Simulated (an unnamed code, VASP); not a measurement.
**SrO in two plane-wave programs**

Aim: how closely do two programs agree when they are given the same cell, functional and k mesh? The structure shown is the end of the unnamed-code relaxation below.

Main program and level: unnamed code; plane waves, with VASP 6.6.1 beside it; PBEsol.

## Step 1: Set-up

It takes space group I4/mmm (No. 139, tetragonal). The conventional cell has a = 3.731 Å, b = 3.731 Å, c = 5.047 Å, α = 90.00°, β = 90.00°, γ = 90.00°. Sr has 6 O at 2.52 to 2.64 Å nearest. O has 6 Sr at 2.52 to 2.64 Å nearest. Farther neighbours and most contacts between anions are not listed.

As a file:

```cif
data_structure
_symmetry_space_group_name_H-M 'I4/mmm'
_symmetry_Int_Tables_number 139
_cell_length_a 3.7308
_cell_length_b 3.7308
_cell_length_c 5.0466
_cell_angle_alpha 90.000
_cell_angle_beta 90.000
_cell_angle_gamma 90.000
_cell_volume 70.25
loop_
_atom_site_label
_atom_site_type_symbol
_atom_site_symmetry_multiplicity
_atom_site_Wyckoff_symbol
_atom_site_fract_x
_atom_site_fract_y
_atom_site_fract_z
_atom_site_occupancy
Sr1 Sr 2 a 0.00000 0.00000 0.00000 1
O1 O 2 b 0.00000 0.00000 0.50000 1
```

## Step 2: unnamed code: relaxation, PBEsol

The unnamed code runs on its PAW soft_1 files.

This run makes the geometry at which the two programs are then compared.

Input file input.yaml:

```yaml
crystal:
  lattice:
    - [3.73084952, 0.0, 0.0]
    - [0.0, 3.73084952, 0.0]
    - [0.0, 0.0, 5.030336244]
  atoms:
    - { symbol: Sr, position: [0.0, 0.0, 0.0] }
    - { symbol: Sr, position: [0.5, 0.5, 0.5] }
    - { symbol: O, position: [0.0, 0.0, 0.5] }
    - { symbol: O, position: [0.5, 0.5, 0.0] }
kpoints:
  mp_grid: { grid: [8, 8, 6] }
scf:
  occupations: { method: fermi_dirac, width: 0.02 }
hamiltonian:
  xc: pbesol
  pseudopotentials: { kind: paw, paw: { folder: soft_1 }, xc_functional: pbe }
basis:
  ecutwfc: 600
output:
  forces: true
  stress: true
  write_density: true
  write_potential: true
  elf: true
  volumetric_format: npy
relax:
  f_tol: 0.005
  max_steps: 70
  cell: { stress_tol: 0.02, p_target: 0, fix: [a, b, alpha, beta, gamma] }
```

Command:

```console
dft run input.yaml --threads 4 --pin off --max-ram 18432MiB --backend cpu --events-out ev --progress --plain --runs-dir out
```

Numbers of over 12 decimals in the logs are rounded to 6 here.

The log of the run:

```text
Engine: dft, aarch64-unknown-linux-gnu
Pseudopotentials: kind: paw
Pseudopotential: Sr, paw, valence charge 10, recommended cutoff 420 eV (normal), soft_1/Sr.paw
Pseudopotential: O, paw, valence charge 6, recommended cutoff 420 eV (normal), soft_1/O.paw
Functional definition: PBEsol
  exchange = pbesol_x
  correlation = pbesol_c
Crystal: 4 atoms, lattice volume = 70.018 Å³
Basis set: ecut = 600 eV, 2381 PW (Γ), exchange–correlation on 60×60×90 points (8 copies of the dense FFT grid, shifted against one another)
Bands: 20, of which v1, the nominal top of the filled ones, is band 16 counted from 1 (15 counted from 0)
Symmetry: 32 space group operations
Space group: I4/mmm (ITA 139), of the structure as read, at distance tolerance 4.1e-5 Å
k-points: 60 of 384
Non-local potential: Sr, projectors of the file, l = 0: 3, l = 1: 2, l = 2: 2
Non-local potential: O, projectors of the file, l = 0: 2, l = 1: 2, l = 2: 1
PAW form: soft (Blöchl's): semilocal exchange-correlation on the pseudo side does not see the compensation charge
PAW frozen core: Sr, regenerated for the run's functional, and the local potential with it (the file was generated under x = pbe(κ = 0.804, μ = 0.219515), c = pbe(β = 0.066725))
PAW frozen core: O, regenerated for the run's functional, and the local potential with it (the file was generated under x = pbe(κ = 0.804, μ = 0.219515), c = pbe(β = 0.066725))
PAW one-centre angular grid: Sr, 110 points (default); XC on 64 Gauss nodes
PAW one-centre angular grid: O, 110 points (default); XC on 64 Gauss nodes
Initial density: superposition of atomic densities (chi_scale 0.1, normalization cell, long waves kept (reshape's long-wave potential 0.00 eV rms))
Initial wavefunctions: pseudopotential atomic-orbital guess
Functional: x = pbesol(κ = 0.804, μ = 0.123457), c = pbesol(β = 0.046)
SCF iter   1: F=—  HF=-8113.391841 eV  |F-HF|=—  |Δ(HF+E_count)|=         —  Δρ=9.96e-2  dr2=5.89e0  ethr=3.10e-3  ⟨swp⟩=9.6  Hψ=8097  notcnv=0
preconditioner: auto → Resta (q_TF=auto, 2.394 Å⁻¹)  ε∞=3.7  [insulator: Δε(μ)=1.640 eV  Ē_g=14.419 eV  σ=0.020 eV  W_gap=1.00  n_scr=18 (ndim 8)  ℏωp=23.5 eV  f_vac=0.000  D(μ)=0.00/eV (n_scr^D=0)  ε∞_Penn≈3.7]
SCF iter   2: F=—  HF=-8112.216448 eV  |F-HF|=—  |Δ(HF+E_count)|=    1.18e0  Δρ=2.25e-2  dr2=4.05e-1  ethr=3.10e-3  ⟨swp⟩=4.3  Hψ=3203  notcnv=0
SCF iter   3: F=—  HF=-8112.195600 eV  |F-HF|=—  |Δ(HF+E_count)|=   2.08e-2  Δρ=1.01e-2  dr2=8.82e-2  ethr=1.27e-3  ⟨swp⟩=3.5  Hψ=2344  notcnv=0
SCF iter   4: F=—  HF=-8112.212819 eV  |F-HF|=—  |Δ(HF+E_count)|=   1.72e-2  Δρ=2.01e-3  dr2=3.48e-3  ethr=2.76e-4  ⟨swp⟩=2.0  Hψ=2154  notcnv=0
SCF iter   5: F=—  HF=-8112.214496 eV  |F-HF|=—  |Δ(HF+E_count)|=   1.68e-3  Δρ=3.25e-4  dr2=8.73e-5  ethr=1.09e-5  ⟨swp⟩=2.9  Hψ=1923  notcnv=0
SCF iter   6: F=—  HF=-8112.214626 eV  |F-HF|=—  |Δ(HF+E_count)|=   1.30e-4  Δρ=7.93e-5  dr2=2.51e-6  ethr=2.73e-7  ⟨swp⟩=2.0  Hψ=2160  notcnv=0
SCF iter   7: F=-8112.214627 eV  HF=-8112.214627 eV  |F-HF|=1.65e-8  |Δ(HF+E_count)|=   1.00e-6  Δρ=7.58e-6  dr2=2.60e-8  ethr=3.13e-10  ⟨swp⟩=9.2  Hψ=10071  notcnv=0
SCF 1 converged in 7 iterations: F = -8112.214627 eV  dr2 = 2.60e-8
  greatest PAW one-centre occupation: 0.987 electrons in one spin orbital (limit 2), on the Sr atom at site 1 (counted from 0), in its partial waves of l = 0
relax step   1: F+E_penalty+E_count = -8112.21462700 eV  Δ(F+E_penalty+E_count) = +0.000e0 eV  max|allowed force component| = 7.371e-30 eV/Å  Δτ_max = 0.0000 Å  P = -3.059 GPa  Ω = 70.018 Å³  fix = [a, b, alpha, beta, gamma]  reactions: a -4.916, b -4.916 GPa  (7 SCF iters, dr2 threshold 1.00e-7 eV, accepted)
[...]
relax step   2: F+E_penalty+E_count = -8112.21502928 eV  Δ(F+E_penalty+E_count) = -4.023e-4 eV  max|allowed force component| = 6.360e-30 eV/Å  Δτ_max = 0.0000 Å  P = -3.469 GPa  Ω = 70.317 Å³  energy of the carried Pulay correction = -7.715e-6 eV  fix = [a, b, alpha, beta, gamma]  reactions: a -5.099, b -5.099 GPa  (4 SCF iters, dr2 threshold 4.00e-7 eV, accepted)
[...]
relax step   3: F+E_penalty+E_count = -8112.21507850 eV  Δ(F+E_penalty+E_count) = -4.922e-5 eV  max|allowed force component| = 1.780e-29 eV/Å  Δτ_max = 0.0000 Å  P = -3.372 GPa  Ω = 70.245 Å³  energy of the carried Pulay correction = -5.862e-6 eV  fix = [a, b, alpha, beta, gamma]  reactions: a -5.055, b -5.055 GPa  (4 SCF iters, dr2 threshold 1.08e-7 eV, accepted)
[...]
relax step   4: F+E_penalty+E_count = -8112.21508407 eV  Δ(F+E_penalty+E_count) = -5.572e-6 eV  max|allowed force component| = 2.164e-29 eV/Å  Δτ_max = 0.0000 Å  P = -3.372 GPa  Ω = 70.245 Å³  fix = [a, b, alpha, beta, gamma]  reactions: a -5.055, b -5.055 GPa  stress off target by 3.73e-3 GPa on what of the cell is left free  SCF on the basis re-selected at this cell (its energy is not comparable with the rows above)  (7 SCF iters)
basis re-selected at this cell: Δ(F+E_penalty+E_count) = -5.572e-6 eV, ΔP = -0.000 GPa vs the last step (what re-selecting the basis moved, of the pressure what is left beyond the Pulay correction that the steps carried, after the strain that the cell walked since its last selection, with what the two solves' SCF thresholds leave and, on support functions, any second-order correction that the steps lacked; it is no m [...]
SCF converged after 7 iterations
Free energy (F): -8112.215084 eV
Harris-Foulkes:  -8112.215084 eV  (|F-HF|=5.46e-12)
Internal energy: -8112.215084 eV  (E = F + TS)
E sigma→0 (E₀):  -8112.215084 eV
Fermi energy:    9.051965 eV
--- Per-component energies (eV) ---
  E_band       = -131.217833
  E_kinetic    = 803.995263
  E_local      = -1793.552855  (includes V_loc(G=0)·N_el)
  E_nonlocal   = 573.991800
  E_hartree    = 475.802808
  E_xc         = -492.040688
  E_vxc        = -496.325461  (∫ρ·V_xc dr)
  E_paw        = -5592.627792  (= ΣΔE_a)
  E_vpaw       = -170.932541  (= ΣTr[D̂ρ^β])
  E_aug_tail   = 0.000371  (compensation charges beyond the density's cutoff)
  E_ewald      = -2088.123262
  E_core_change = 0.339272  (= ΣΔE_core)
  E_smearing   = -0.000000  (= −TS)
  E_closure    = 0.000000  (closes the sum)
  Σ components = -8112.215084   (vs F -8112.215084, Δ=0.00e0)
--- Forces (eV/Å), atoms counted from 1 ---
  atom   1  Sr    -0.00000000    -0.00000000    -0.00000000
  atom   2  Sr    -0.00000000    -0.00000000    -0.00000000
  atom   3  O     -0.00000000    -0.00000000    -0.00000000
  atom   4  O     -0.00000000    -0.00000000    -0.00000000
  max |Σ_I F_I| component: 5.50e-29 eV/Å
--- Stress (GPa, compression-positive) ---
       -5.055493       0.000000      -0.000000
        0.000000      -5.055493       0.000000
       -0.000000       0.000000      -0.003727
  P = ⅓ Tr σ = -3.3716 GPa (-33.716 kbar)
--- Band table (eV; the first three rows and the last of 60) ---
  k-point 0: bands = [... 12 lower, 7.2749, 7.3827, 7.3827, 7.5378, 10.5513, 11.0133, 13.4744, 13.4744]
  k-point 1: bands = [... 12 lower, 7.2537, 7.2537, 7.3373, 7.3373, 10.6889, 11.3643, 13.4043, 13.7946]
  k-point 2: bands = [... 12 lower, 7.2130, 7.2130, 7.2508, 7.2508, 11.0953, 12.0566, 12.5746, 13.7721]
  k-point 59: bands = [... 12 lower, 6.8655, 6.8655, 6.8655, 6.8655, 13.5353, 13.5353, 13.5353, 13.5353]
--- Relaxed structure (3 steps of the walk, 3 accepted, 1 SCFs on fresh bases) ---
  F+E_penalty+E_count = -8112.21508407 eV   max|allowed force component| = 2.164e-29 eV/Å   (the final SCF, on the basis selected at the relaxed cell)
  cell:  # Å, volume = 70.2451 Å³
    - [3.73084952, 0, 0.0]
    - [0, 3.73084952, 0.0]
    - [0.0, 0.0, 5.046619]
  atoms:
    - { symbol: Sr, position: [0, 0, 0] }
    - { symbol: Sr, position: [0.500000, 0.500000, 0.5] }
    - { symbol: O, position: [0, 0, 0.5] }
    - { symbol: O, position: [0.500000, 0.500000, 0] }
```

Together with a second run for the bands (not shown), it took 10 s on 4 threads of Arm Neoverse V2, shared host.

In the SCF lines HF is the Harris–Foulkes energy and dr2 the Hartree energy of the density residual, in eV; the loop may stop once dr2 is under the threshold and the program's other checks hold. Hψ counts applications of the Hamiltonian.

## Step 3: VASP: single point, PBEsol

The same cell, functional, mesh and smearing now go to VASP, with its own data sets.

Lines of VASP's logs that name or quote its potential files are left out.

Input file INCAR:

```
SYSTEM = SrO
PREC = Accurate ; ENCUT = 520
EDIFF = 1E-7 ; ISMEAR = -1
SIGMA = 0.02 ; LREAL = .False.
LASPH = .True. ; NELM = 80
ALGO = Normal ; ISIF = 2
LWAVE = .False. ; LCHARG = .False.
GGA = PS ; NBANDS = 24
```

Input file POSCAR:

```
SrO
1.0
    3.7308495200      0.0000000000      0.0000000000
    0.0000000000      3.7308495200      0.0000000000
    0.0000000000      0.0000000000      5.0466187308
Sr O
2 2
Direct
    0.0000000000      0.0000000000      0.0000000000
    0.5000000000      0.5000000000      0.5000000000
    0.0000000000      0.0000000000      0.5000000000
    0.5000000000      0.5000000000      0.0000000000
```

Input file KPOINTS:

```
regular mesh
0
Gamma
  8 8 6
  0 0 0
```

Potentials, in the order of the species: Sr_sv and O (PBE family, release 64).

Command:

```console
mpirun -np 1 vasp_std > vasp.out
```

The log of the run:

```text
[banner, memory and clock lines left out]
POSCAR found type information on POSCAR SrO
 POSCAR found :  2 types and       4 ions
|                                                                             |
|                                                                             |
|     You enforced a specific xc type in the INCAR file but a different       |
|     [... a line on the potential file left out ...]
|     I HOPE YOU KNOW WHAT YOU ARE DOING!                                     |
|                                                                             |

 LDA part: xc-table for (Slater+PW92), standard interpolation
 POSCAR, INCAR and KPOINTS ok, starting setup
 FFT: planning ... GRIDC
 FFT: planning ... GRID_SOFT
 FFT: planning ... GRID
 WAVECAR not read
 entering main loop
N       E                     dE             d eps       ncg     rms          rms(c)
DAV:   1     0.174522634556E+03    0.17452E+03   -0.16679E+04  2880   0.129E+03
DAV:   2    -0.187523426496E+02   -0.19327E+03   -0.18078E+03  3976   0.281E+02
DAV:   3    -0.289280432590E+02   -0.10176E+02   -0.10105E+02  4416   0.578E+01
DAV:   4    -0.291878777965E+02   -0.25983E+00   -0.25973E+00  3944   0.726E+00
DAV:   5    -0.291897124838E+02   -0.18347E-02   -0.18347E-02  3952   0.734E-01    0.230E+01
DAV:   6    -0.254577268923E+02    0.37320E+01   -0.18275E+01  3496   0.227E+01    0.280E+01
DAV:   7    -0.252999227920E+02    0.15780E+00   -0.15198E+00  3680   0.658E+00    0.183E+01
DAV:   8    -0.252353179947E+02    0.64605E-01   -0.59008E-01  3064   0.508E+00    0.152E+00
DAV:   9    -0.252190670768E+02    0.16251E-01   -0.66100E-02  4336   0.163E+00    0.482E-01
DAV:  10    -0.252204934828E+02   -0.14264E-02   -0.64239E-03  3544   0.418E-01    0.197E-01
DAV:  11    -0.252206209155E+02   -0.12743E-03   -0.88650E-04  3656   0.158E-01    0.245E-02
DAV:  12    -0.252206513754E+02   -0.30460E-04   -0.77435E-05  3768   0.462E-02    0.342E-02
DAV:  13    -0.252206490771E+02    0.22982E-05   -0.84022E-06  4024   0.201E-02    0.851E-03
DAV:  14    -0.252206490957E+02   -0.18565E-07   -0.14447E-06  3960   0.688E-03    0.185E-03
DAV:  15    -0.252206488562E+02    0.23945E-06   -0.11916E-07  2448   0.245E-03    0.991E-04
DAV:  16    -0.252206488435E+02    0.12702E-07   -0.18152E-08  1864   0.735E-04
   1 F= -.25220649E+02 E0= -.25220649E+02  d E =-.495985E-11
```

OUTCAR, selected parts (step 3):

```text
 ion  position               nearest neighbor table
   1  0.000  0.000  0.000-   3 2.52   3 2.52   4 2.64   4 2.64   4 2.64   4 2.64   2 3.65   2 3.65
                             2 3.65   2 3.65   2 3.65   2 3.65   2 3.65   2 3.65
   2  0.500  0.500  0.500-   4 2.52   4 2.52   3 2.64   3 2.64   3 2.64   3 2.64   1 3.65   1 3.65
                             1 3.65   1 3.65   1 3.65   1 3.65   1 3.65   1 3.65
   3  0.000  0.000  0.500-   1 2.52   1 2.52   2 2.64   2 2.64   2 2.64   2 2.64
   4  0.500  0.500  0.000-   2 2.52   2 2.52   1 2.64   1 2.64   1 2.64   1 2.64

   2 primitive cells build up your supercell.

   2 primitive cells build up your supercell.

----------------------------------------------------------------------------------------

  volume of cell :      35.1225

  direct lattice vectors                    reciprocal lattice vectors
    -1.865424760 -1.865424760 -2.523309365     0.000000000 -0.268035469 -0.198152477
     1.865424760  1.865424760 -2.523309365     0.268035469  0.000000000 -0.198152477
     1.865424760 -1.865424760  2.523309365     0.268035469 -0.268035469  0.000000000

 Following reciprocal coordinates:
            Coordinates               Weight
  0.000000  0.000000  0.000000      1.000000
  0.125000  0.000000  0.000000      4.000000
  0.250000  0.000000  0.000000      4.000000
  0.375000  0.000000  0.000000      4.000000
  0.500000  0.000000  0.000000      2.000000
  0.125000  0.125000  0.000000      4.000000
[...]
10     -12.3652      2.00000
     11       0.7620      2.00000
     12       0.9924      2.00000
     13       1.1483      2.00000
     14       1.1483      2.00000
     15       1.2401      2.00000
     16       1.2401      2.00000
     17       4.5501      0.00000
     18       5.2448      0.00000
     19       7.2695      0.00000
     20       7.6570      0.00000
     21       7.6570      0.00000
     22       8.5078      0.00000
     23       9.3680      0.00000
     24      10.3822      0.00000

 k-point    17 :       0.1250    0.0000    0.1667
  band No.  band energies     occupation
      1     -30.9836      2.00000
      2     -30.8455      2.00000
      3     -14.2431      2.00000
      4     -14.0849      2.00000
      5     -13.2012      2.00000
      6     -13.0374      2.00000
      7     -12.7289      2.00000
      8     -12.7025      2.00000
      9     -12.6177      2.00000
     10     -12.2663      2.00000
     11       0.7054      2.00000
     12       0.7802      2.00000
     13       0.9304      2.00000
     14       1.0222      2.00000
     15       1.0881      2.00000
     16       1.1047      2.00000
     17       4.9440      0.00000
     18       5.7196      0.00000
     19       7.2637      0.00000
     20       7.7836      0.00000
     21       7.8480      0.00000
     22       8.7488      0.00000
     23       9.6882      0.00000
     24      10.5601      0.00000

 k-point    18 :       0.2500    0.0000    0.1667
  band No.  band energies     occupation
      1     -30.9552      2.00000
      2     -30.8491      2.00000
      3     -14.5050      2.00000
      4     -14.4079      2.00000
      5     -13.2053      2.00000
      6     -12.9752      2.00000
      7     -12.7371      2.00000
      8     -12.7322      2.00000
      9     -12.2513      2.00000
     10     -12.0392      2.00000
     11       0.2059      2.00000
     12       0.2757      2.00000
     13       0.7324      2.00000
     14       0.7537      2.00000
     15       0.7928      2.00000
     16       0.9981      2.00000
     17       5.9510      0.00000
     18       6.7733      0.00000
     19       7.1251      0.00000
     20       8.1552      0.00000
     21       8.6302      0.00000
     22       8.7714      0.00000
     23      10.1932      0.00000
     24      10.4849      0.00000

 k-point    19 :       0.3750    0.0000    0.1667
  band No.  band energies     occupation
      1     -30.9185      2.00000
      2     -30.8609      2.00000
      3     -14.7233      2.00000
      4     -14.6757      2.00000
      5     -13.1029      2.00000
      6     -12.8938      2.00000
      7     -12.8290      2.00000
      8     -12.7639      2.00000
      9     -11.9688      2.00000
     10     -11.8612      2.00000
     11      -0.2570      2.00000
     12      -0.1954      2.00000
     13       0.4570      2.00000
     14       0.4580      2.00000
     15       0.7788      2.00000
     16       0.8950      2.00000
     17       7.1396      0.00000
     18       7.1890      0.00000
     19       7.8295      0.00000
     20       8.1206      0.00000
     21       8.7443      0.00000
     22       9.6370      0.00000
     23      10.2993      0.00000
     24      10.5319      0.00000

 [... further k-points ...]

------------------------ aborting loop because EDIFF is reached ----------------------------------------

  FORCE on cell =-STRESS in cart. coord.  units (eV):
  Direction    XX          YY          ZZ          XY          YZ          ZX
  --------------------------------------------------------------------------------------
  augment    20.08833    20.08833    20.49698     0.00000     0.00000     0.00000
  -------------------------------------------------------------------------------------
  Total       -2.0270801     -2.0270801      0.3268430      0.0000000     -0.0000000      0.0000000
  in kB      -46.2344317    -46.2344317      7.4547627      0.0000000     -0.0000000      0.0000000
  external PRESSURE =     -28.3380336 kB  Pullay stress =       0.0000000 kB

 VOLUME and BASIS-vectors are now :
 -----------------------------------------------------------------------------
  energy-cutoff  :      520.00
  volume of cell :       70.25
      direct lattice vectors                 reciprocal lattice vectors
     3.730849520  0.000000000  0.000000000     0.268035469  0.000000000  0.000000000
     0.000000000  3.730849520  0.000000000     0.000000000  0.268035469  0.000000000
     0.000000000  0.000000000  5.046618731     0.000000000  0.000000000  0.198152477

 POSITION                                       TOTAL-FORCE (eV/Angst)
 -----------------------------------------------------------------------------------
      0.00000      0.00000      0.00000        -0.000000     -0.000000     -0.000000
      1.86542      1.86542      2.52331         0.000000      0.000000      0.000000
      0.00000      0.00000      2.52331        -0.000000     -0.000000     -0.000000
      1.86542      1.86542      0.00000         0.000000      0.000000     -0.000000
 -----------------------------------------------------------------------------------
    total drift:                                0.000000      0.000000      0.000000

  FREE ENERGIE OF THE ION-ELECTRON SYSTEM (eV)
  ---------------------------------------------------
  free  energy   TOTEN  =       -25.2206488435 eV

  energy  without entropy=      -25.2206488435  energy(sigma->0) =      -25.22064884

[... 5 further parts left out ...]
```

The run ends at a pressure of -2.83 GPa.

## Step 4: Comparison

Known differences besides the potentials themselves: the cutoff is 600 eV in the unnamed code and 520 eV in VASP; the unnamed code makes its cores anew for this functional, VASP keeps those of its PBE data sets; the unnamed code's pressure holds a Pulay correction, VASP's none. Total energies have different zeros and are not compared.

Both answers:

```
              quantity  unnamed  VASP  difference
        pressure (GPa)   -3.37  -2.83       -0.54
gap on the k mesh (eV)   3.013  2.965      +0.049
```

A gap on the mesh is an upper bound, since the band edges may lie between its points.

## Step 5: Outcome

- difference in gap on the k mesh (single point, PBEsol): 0.049 eV
- difference in pressure (single point, PBEsol): -0.54 GPa

In words: The difference in gap on the k mesh is 0.049 eV (single point, PBEsol), within the 0.08 eV picked in this series as the mark of a large difference. Such differences can come from data sets, numerical settings and the points named under the comparisons, not from the functional's error against experiment.

[Lines on the potential files, build, host, timing and source positions are cut from VASP's logs without a mark.]

[Logs are printed without paths, hosts, clocks, repeated set-up lines and the standing remarks that a program may print on its own settings, such as how far it seeks lower states.]

[Hosts, paths, dates, database ids (printed as entryN), source tags and the programs' standing remarks are cut or masked in the printed files.]

[VASP runs that did not converge can be left out without a line of their own.]
